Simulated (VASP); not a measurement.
```yaml
crystal:
  lattice:
    - [3.71378, 0.00000, 0.00000]
    - [0.00000, 3.71378, 0.00000]
    - [0.00000, 0.00000, 3.71378]
  atoms:
    - { symbol: Cu, position: [0.00000, 0.50000, 0.50000] }
    - { symbol: Cu, position: [0.50000, 0.00000, 0.50000] }
    - { symbol: Cu, position: [0.50000, 0.50000, 0.00000] }
    - { symbol: Au, position: [0.00000, 0.00000, 0.00000] }
```

Calculation: PBEsol GGA, VASP's PBE PAW potentials (set 64) (plane waves; VASP). Run with 530 eV cut-off, 8×8×8 Γ-centred mesh, first-order Methfessel-Paxton smearing of 0.10 eV, potentials Cu Au.

Finite-difference elastic constants of metals are sensitive to mesh and smearing; shear constants can be off by tens of GPa.

Q: Give the elastic stiffness tensor with the ions relaxed (GPa, in the frame of the cell).

A: 
```
     xx   yy   zz    yz    xz    xy
--  ---  ---  ---  ----  ----  ----
xx  192  159  159   0.0   0.0   0.0
yy  159  192  159   0.0   0.0   0.0
zz  159  159  192   0.0   0.0   0.0
yz  0.0  0.0  0.0  54.4   0.0   0.0
xz  0.0  0.0  0.0   0.0  54.4   0.0
xy  0.0  0.0  0.0   0.0   0.0  54.4
```

Q: What does the run give for the Hill bulk modulus, Hill shear modulus, Young's modulus, Poisson's ratio?

A: 
```
Item                   Result
------------------  ---------
Hill bulk modulus   1700 kbar
Hill shear modulus   33.7 GPa
Young's modulus      94.8 GPa
Poisson's ratio         0.407
```

The compound is Cu3Au in the L1_2 structure. It was relaxed first.
